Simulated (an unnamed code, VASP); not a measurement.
**AlGaP2 (generalised stacking fault on (111) (glide set) of a GaP-AlP solid solution): VASP beside the unnamed code**

Aim: how closely do two programs agree when they are given the same cell, functional and k mesh? Of the first pair: The structure shown is the start of the unnamed-code relaxation below; VASP solves that cell, so the two are compared at the walk's first step.

Method: plane waves, with VASP 6.6.1 beside it; PBEsol, in the unnamed code.

## 1. The structure

The cell holds 72 atoms: 18 Al, 36 P and 18 Ga. Its edges and angles: a = 6.683 Å, b = 11.576 Å, c = 19.176 Å, α = 90.0°, β = 85.0°, γ = 90.0°. As first built, before any earlier steps moved the atoms or strained the cell (in the runner's words): zinc-blende GaP (a = 5.4569 A), cell with z along [111], 1 x 3 x 2 periods; the third cell vector is tilted by 0.250 of 1/2[11-2] and lengthened by 0.2 A, so the cell holds one fault (glide set); displaced by a Gaussian of 0.01 A; 18 of 36 Ga sites given to Al at random (lattice constant by Vegard's rule between GaP and AlP). The structure's axis is c.

## 2. The unnamed code: relaxation, PBEsol

The unnamed code runs on its PAW soft_1 files.

The two programs are compared at the cell with which this relaxation starts, whose forces are those of its first step.

input.yaml reads:

```yaml
crystal:
  lattice:
    - [6.683310288696762, 0.0, 0.0]
    - [0.0, 11.575832982770613, 0.0]
    - [1.6708275721741905, 0.0, 19.10325610364521]
  atoms:
    - { symbol: Al, position: [0.49481549037117406, 0.1646897702124627, 0.019701810471044932] }
    - { symbol: P, position: [0.46730581472550536, 0.1667854148940318, 0.14377835437441075] }
    - { symbol: Ga, position: [0.7855457140741555, 0.1670749994941429, 0.18567438909750336] }
    - { symbol: P, position: [0.7586609157683158, 0.16841489411009175, 0.309469473293339] }
    - { symbol: Ga, position: [0.9959129744588412, 0.0008557034325040062, 0.020195029220853613] }
    - { symbol: P, position: [0.9597872990732571, 0.9999448937248523, 0.1452903768915732] }
    - { symbol: Al, position: [0.2878790754798705, 0.0002579381823183286, 0.18533239753085276] }
    - { symbol: P, position: [0.2552413959554555, 0.9999235634092971, 0.30897244802489027] }
    - { symbol: Ga, position: [0.5773688499842299, 0.0005739668221669587, 0.35108948094911274] }
    - { symbol: P, position: [0.5479301369348909, 0.9981906724960944, 0.4750807600467453] }
    - { symbol: Al, position: [0.49417800259629385, 0.5002450808117622, 0.019928196040785662] }
    - { symbol: P, position: [0.4637957116460919, 0.500193646019328, 0.14412218056743223] }
    - { symbol: Ga, position: [0.7851435219907574, 0.4992907518890143, 0.1855387062588164] }
    - { symbol: P, position: [0.7562571204730164, 0.49906512172864026, 0.3082141480413106] }
    - { symbol: Al, position: [0.9960513113614042, 0.33291770822026034, 0.021201544476217075] }
    - { symbol: P, position: [0.962581382280392, 0.3325001868387509, 0.14418770801597766] }
    - { symbol: Ga, position: [0.28666009249594193, 0.3334626194921655, 0.18510940796814865] }
    - { symbol: P, position: [0.25656362375959996, 0.33303785587879275, 0.30974170560425635] }
    - { symbol: Al, position: [0.5790036671562648, 0.3335433870077045, 0.34982814990569555] }
    - { symbol: P, position: [0.5511390339249698, 0.33382863849440925, 0.4733533507744383] }
    - { symbol: Ga, position: [0.0800077945891682, 0.165182439323885, 0.34972124534474364] }
    - { symbol: P, position: [0.04840591952468738, 0.1658861628079464, 0.4731600607187861] }
    - { symbol: Ga, position: [0.36896167288844195, 0.1669843129066055, 0.5150456987518549] }
    - { symbol: P, position: [0.33924602628923906, 0.16713435445940794, 0.6388132709448612] }
    - { symbol: Al, position: [0.6649670281085122, 0.16576778638804068, 0.6797185663042249] }
    - { symbol: P, position: [0.6304501236529242, 0.16811699378292438, 0.8043238272205133] }
    - { symbol: Ga, position: [0.8711471809139237, 0.9989834459151479, 0.5155143055753886] }
    - { symbol: P, position: [0.8390648547887383, 0.0003784515049482939, 0.637945738199286] }
    - { symbol: Al, position: [0.16376804279448895, 0.9997882409040627, 0.680010734667701] }
    - { symbol: P, position: [0.1324657964697758, 0.9996428603076797, 0.803088807584072] }
    - { symbol: Ga, position: [0.4565715246748935, 0.0002856163639774364, 0.8455584293282755] }
    - { symbol: P, position: [0.4248885151068396, 0.9991330169966505, 0.9693025046432647] }
    - { symbol: Ga, position: [0.49463150644120407, 0.8322735529830437, 0.020750560028267313] }
    - { symbol: P, position: [0.4637539325452809, 0.8322702251452825, 0.1445175049906117] }
    - { symbol: Al, position: [0.7881769194211893, 0.8339974930915843, 0.18553257541948445] }
    - { symbol: P, position: [0.755179266786979, 0.8336603874369983, 0.30980153930053916] }
    - { symbol: Ga, position: [0.9947790724862994, 0.6670784868834811, 0.021095398410876192] }
    - { symbol: P, position: [0.9643452016980034, 0.6676898336695071, 0.14438416855003547] }
    - { symbol: Al, position: [0.28453137043059773, 0.6665558546228906, 0.1848671722675234] }
    - { symbol: P, position: [0.2568545187683001, 0.6655165458262787, 0.3099552722193215] }
    - { symbol: Al, position: [0.5832514621980563, 0.6667658303325343, 0.3508764703934055] }
    - { symbol: P, position: [0.5484440130171556, 0.6669513483786265, 0.4743434801258962] }
    - { symbol: Ga, position: [0.08087571698183602, 0.49930348205859837, 0.3495253056644565] }
    - { symbol: P, position: [0.04833153383028648, 0.49988216707164435, 0.4754504407673355] }
    - { symbol: Al, position: [0.36986719407593216, 0.499971956121815, 0.5159475262258039] }
    - { symbol: P, position: [0.34022462587099345, 0.5002436861864639, 0.6390919396060577] }
    - { symbol: Al, position: [0.6626623058710771, 0.4990810080450105, 0.6809424546226294] }
    - { symbol: P, position: [0.6314895001842263, 0.5003302516579867, 0.8038372584983781] }
    - { symbol: Al, position: [0.8711795008430523, 0.3339356551582361, 0.5150189376433554] }
    - { symbol: P, position: [0.8409612404289941, 0.3327956986281912, 0.6399767349440375] }
    - { symbol: Al, position: [0.16371510398520916, 0.33503282104018595, 0.6796802540246546] }
    - { symbol: P, position: [0.13359759137087954, 0.33294588269168085, 0.8058066449890628] }
    - { symbol: Ga, position: [0.4542778652685396, 0.3315005237820023, 0.845814321622541] }
    - { symbol: P, position: [0.4274531611992471, 0.33200928920512945, 0.9689405046461727] }
    - { symbol: Al, position: [0.9538500661922181, 0.16750714295555755, 0.8453879009391182] }
    - { symbol: P, position: [0.9237170751080133, 0.1675054805505012, 0.9684800721535416] }
    - { symbol: Al, position: [0.07593005021231228, 0.8313920281027491, 0.35079003314785684] }
    - { symbol: P, position: [0.04793047104266644, 0.834329854969755, 0.4735948053401139] }
    - { symbol: Al, position: [0.3689575048494996, 0.8320702472640957, 0.5154879224013261] }
    - { symbol: P, position: [0.3385905718988298, 0.8338123842179364, 0.6392793755248277] }
    - { symbol: Ga, position: [0.6612588682204569, 0.8326160504717713, 0.6808373161470725] }
    - { symbol: P, position: [0.6303896765093535, 0.8353362097561177, 0.803746393832638] }
    - { symbol: Ga, position: [0.8682799191305459, 0.66741305562591, 0.5157900162062116] }
    - { symbol: P, position: [0.8410023434673667, 0.6663073653572333, 0.6391001952570874] }
    - { symbol: Ga, position: [0.16512227208033195, 0.6659734278667468, 0.678649438861043] }
    - { symbol: P, position: [0.13039123066096117, 0.6661826919017525, 0.8038044508055152] }
    - { symbol: Ga, position: [0.4562010850417027, 0.6663428067507525, 0.845039037530041] }
    - { symbol: P, position: [0.4254458012307078, 0.666933476104922, 0.9682538624543642] }
    - { symbol: Ga, position: [0.9564786971386541, 0.5002490398952114, 0.8460646779281168] }
    - { symbol: P, position: [0.9231423726132484, 0.49922197389767503, 0.9710409132588219] }
    - { symbol: Al, position: [0.9584622265940335, 0.8348576075205475, 0.8441300595665102] }
    - { symbol: P, position: [0.923910024914108, 0.8330079915287454, 0.9696419164726315] }
kpoints:
  mp_grid:
    grid: [2, 1, 1]
hamiltonian:
  xc: pbesol
  pseudopotentials:
    kind: paw
    xc_functional: pbe
    paw:
      folder: "./paw"
scf:
  occupations:
    method: gaussian
    width: 0.05
relax:
  f_tol: 0.05
  max_steps: 118
  cell: {}
output:
  forces: true
```

Run with:

```
> python workflow.py
```

This run, without the script's others, took 2.3 min on 4 threads of Arm Neoverse V1, shared host.

## 3. VASP: single point, PBEsol, start cell, pair 1

The same cell, functional, mesh and smearing now go to VASP, with its own data sets.

Lines of VASP's logs that name or quote its potential files are left out.

INCAR reads:

```
SYSTEM = AlGaP2
PREC = Accurate
ENCUT = 400
EDIFF = 1E-06
NELM = 120
ISMEAR = 0
SIGMA = 0.05
LREAL = Auto
ALGO = Normal
GGA = PS
NBANDS = 288
LORBIT = 11
LWAVE = .FALSE.
LCHARG = .FALSE.
ISIF = 2
LASPH = .TRUE.
GGA_COMPAT = .FALSE.
EFERMI = MIDGAP
KPAR = 2
```

POSCAR reads:

```
AlGaP2
1.0
    6.6833100000      0.0000000000      0.0000000000
    0.0000000000     11.5758330000      0.0000000000
    1.6708280000      0.0000000000     19.1032560000
Al P Ga
18 36 18
Direct
    0.4948115422      0.1646879322      0.0197034474
    0.2878719172      0.0002591606      0.1853348979
    0.4941717259      0.5002490965      0.0199285399
    0.9960449967      0.3329177261      0.0212005744
    0.5790085370      0.3335397116      0.3498304163
    0.6649714725      0.1657677681      0.6797165886
    0.1637692549      0.9997898207      0.6800097324
    0.7881730615      0.8339961366      0.1855338169
    0.2845320184      0.6665524632      0.1848690087
    0.5832505578      0.6667684304      0.3508773583
    0.3698673972      0.4999726586      0.5159486948
    0.6626602473      0.4990828738      0.6809415107
    0.8711843855      0.3339370912      0.5150169165
    0.1637170378      0.3350342044      0.6796799457
    0.9538535331      0.1675041442      0.8453899168
    0.0759343757      0.8313958918      0.3507883682
    0.3689501383      0.8320697094      0.5154880404
    0.9584632038      0.8348600053      0.8441283517
    0.4673094822      0.1667871332      0.1437765374
    0.7586551447      0.1684112063      0.3094708043
    0.9597858629      0.9999453171      0.1452893685
    0.2552415515      0.9999194010      0.3089735069
    0.5479352050      0.9981916636      0.4750813160
    0.4637966636      0.5001972644      0.1441220282
    0.7562609885      0.4990655964      0.3082144740
    0.9625744097      0.3325030691      0.1441900794
    0.2565604031      0.3330386677      0.3097430093
    0.5511351582      0.3338247882      0.4733538618
    0.0484087566      0.1658887097      0.4731601775
    0.3392411958      0.1671326806      0.6388125668
    0.6304531103      0.1681174910      0.8043236190
    0.8390611781      0.0003801022      0.6379436050
    0.1324609667      0.9996429631      0.8030882275
    0.4248890443      0.9991332805      0.9693007307
    0.4637570547      0.8322683992      0.1445198661
    0.7551761774      0.8336592278      0.3098005911
    0.9643514314      0.6676927699      0.1443837637
    0.2568508881      0.6655158208      0.3099576324
    0.5484489068      0.6669498428      0.4743432219
    0.0483293230      0.4998862717      0.4754529804
    0.3402192211      0.5002404579      0.6390900064
    0.6314875387      0.5003268447      0.8038367910
    0.8409623971      0.3327967845      0.6399746724
    0.1335922430      0.3329436422      0.8058050418
    0.4274481796      0.3320106639      0.9689395358
    0.9237246765      0.1675041442      0.9684788813
    0.0479260702      0.8343330454      0.4735946584
    0.3385860683      0.8338147242      0.6392784560
    0.6303875878      0.8353351331      0.8037478009
    0.8410013945      0.6663105800      0.6391004759
    0.1303963844      0.6661809997      0.8038053827
    0.4254500328      0.6669325655      0.9682537888
    0.9231445836      0.4992210928      0.9710386544
    0.9239129547      0.8330113263      0.9696409869
    0.7855491895      0.1670722098      0.1856751540
    0.9959072340      0.0008552300      0.0201955101
    0.5773614701      0.0005701534      0.3510919814
    0.7851492984      0.4992902023      0.1855390516
    0.2866563655      0.3334619634      0.1851098054
    0.0800018580      0.1651803373      0.3497204874
    0.3689566373      0.1669858230      0.5150430900
    0.8711498370      0.9989864228      0.5155142139
    0.4565730117      0.0002850767      0.8455574275
    0.4946246199      0.8322770379      0.0207503894
    0.9947843827      0.6670794231      0.0210958802
    0.0808732246      0.4993074796      0.3495268032
    0.4542794522      0.3315009814      0.8458139283
    0.6612649695      0.8326139467      0.6808368165
    0.8682824623      0.6674163319      0.5157916535
    0.1651269710      0.6659736712      0.6786487078
    0.4561938408      0.6663451347      0.8450391912
    0.9564827284      0.5002490965      0.8460651943
```

KPOINTS reads:

```
Automatic mesh
0
Gamma
2 1 1
0 0 0
```

PAW data sets: Al, P and Ga_d (PBE family, release 64).

Run with:

```
> mpirun -np 8 vasp_std
```

The program printed:

```text
[banner, memory and clock lines left out]
running    8 mpi-ranks, on    1 nodes
[...]
|                                                                             |
|           W    W    AA    RRRRR   N    N  II  N    N   GGGG   !!!           |
|           W    W   A  A   R    R  NN   N  II  NN   N  G    G  !!!           |
|           W    W  A    A  R    R  N N  N  II  N N  N  G       !!!           |
|           W WW W  AAAAAA  RRRRR   N  N N  II  N  N N  G  GGG   !            |
|           WW  WW  A    A  R   R   N   NN  II  N   NN  G    G                |
|           W    W  A    A  R    R  N    N  II  N    N   GGGG   !!!           |
|                                                                             |
|     For optimal performance we recommend to set                             |
|       NCORE = 2 up to number-of-cores-per-socket                            |
|     NCORE specifies how many cores store one orbital (NPAR=cpu/NCORE).      |
|     This setting can greatly improve the performance of VASP for DFT.       |
[...]
|                                                                             |
|     You enforced a specific xc type in the INCAR file but a different       |
|     [... a line on the potential file left out ...]
|     I HOPE YOU KNOW WHAT YOU ARE DOING!                                     |
|                                                                             |

 LDA part: xc-table for (Slater+PW92), standard interpolation
 POSCAR, INCAR and KPOINTS ok, starting setup
[...]
entering main loop
       N       E                     dE             d eps       ncg     rms          rms(c)
DAV:   1     0.420811264961E+04    0.42081E+04   -0.15049E+05  1152   0.163E+03
DAV:   2     0.466355903893E+03   -0.37418E+04   -0.36245E+04  1320   0.434E+02
DAV:   3    -0.283401073031E+03   -0.74976E+03   -0.67548E+03  1416   0.172E+02
DAV:   4    -0.378160724560E+03   -0.94760E+02   -0.93220E+02  1600   0.537E+01
[...]
DAV:  16    -0.368934756067E+03   -0.11456E-04   -0.14270E-04  1320   0.688E-02    0.795E-03
DAV:  17    -0.368934767609E+03   -0.11542E-04   -0.11883E-04  1616   0.274E-02    0.534E-03
DAV:  18    -0.368934767412E+03    0.19695E-06   -0.36786E-06   920   0.111E-02
   1 F= -.36893477E+03 E0= -.36893477E+03  d E =-.264766E-12
```

From OUTCAR (step 3):

```text
 POSITION                                       TOTAL-FORCE (eV/Angst)
 -----------------------------------------------------------------------------------
      3.33990      1.90640      0.37640         1.552873      0.227055      0.242186
      2.23360      0.00300      3.54050        -0.089426      0.016143     -0.086139
      3.33600      5.79080      0.38070         1.509112     -0.089797      0.106334
      6.69230      3.85380      0.40500         1.501667     -0.118210      0.048700
      4.45420      3.86100      6.68290         0.049110      0.011149      0.099188
      5.57990      1.91890     12.98480        -0.211564      0.089324      0.160665
      2.23070     11.57340     12.99040        -0.166032      0.112171     -0.035799
      5.57760      9.65420      3.54430        -0.169948     -0.121049      0.081375
      2.21050      7.71590      3.53160         0.175384     -0.063624      0.223945
      4.48430      7.71840      6.70290        -0.190724     -0.120622     -0.039251
      3.33400      5.78760      9.85630         0.186818     -0.020891     -0.111870
      5.56650      5.77730     13.00820         0.064504      0.089453     -0.060150
      6.68290      3.86560      9.83850         0.091812     -0.184021      0.176459
      2.22980      3.87830     12.98410         0.021106     -0.192561      0.419290
[...]
-----------------------------------------------------------------------------------
    total drift:                               -0.010323     -0.005449     -0.004182

  FREE ENERGIE OF THE ION-ELECTRON SYSTEM (eV)
  ---------------------------------------------------
  free  energy   TOTEN  =      -368.9347674121 eV

  energy  without entropy=     -368.9347674121  energy(sigma->0) =     -368.93476741
```

The run ends at a pressure of 0.08 GPa, with forces up to 1.6 eV/Å.

## 4. Side by side

Known differences besides the potentials themselves: the unnamed code makes its cores anew for this functional, VASP keeps those of its PBE data sets; the unnamed code takes its cutoff from its data sets, VASP runs at 400 eV. Total energies have different zeros and are not compared.

Forces on 8 of the 72 atoms, those with the largest forces and the largest differences (eV/Å; atoms numbered as in POSCAR):

```
atom         unnamed x, y, z            VASP x, y, z
 Al1     1.550, 0.226, 0.241     1.553, 0.227, 0.242
 Al3    1.506, -0.089, 0.104    1.509, -0.090, 0.106
 Al4    1.497, -0.117, 0.046    1.502, -0.118, 0.049
 P34  -1.375, -0.361, -0.211  -1.371, -0.387, -0.212
 P45   -1.396, 0.117, -0.030   -1.400, 0.118, -0.043
 P46   -1.415, -0.271, 0.051   -1.412, -0.296, 0.062
 P52   -1.296, 0.094, -0.061   -1.291, 0.121, -0.062
 P53   -1.517, 0.374, -0.322   -1.514, 0.400, -0.321
```

The forces differ by 6.5 meV/Å r.m.s., which is 1.8 % of the r.m.s. force of 0.363 eV/Å (both taken over all components).

## 5. The unnamed code: relaxation, PBEsol

This run makes the geometry at which the two programs are then compared. The cell compared in this pair holds 1463.37 Å³, against 1477.92 Å³ for the pair before.

The structure compared here is the end of the unnamed-code relaxation.

This is the run of step 2 again, met here at its other cell.

[end of part 1 of 2]

[Lines on the potential files, build, host, timing and source positions are cut from VASP's logs without a mark.]

[Logs are printed without paths, hosts, clocks, repeated set-up lines and the standing remarks that a program may print on its own settings, such as how far it seeks lower states.]

[Hosts, paths, dates, database ids (printed as entryN), source tags and the programs' standing remarks are cut or masked in the printed files.]

[VASP runs that did not converge can be left out without a line of their own.]
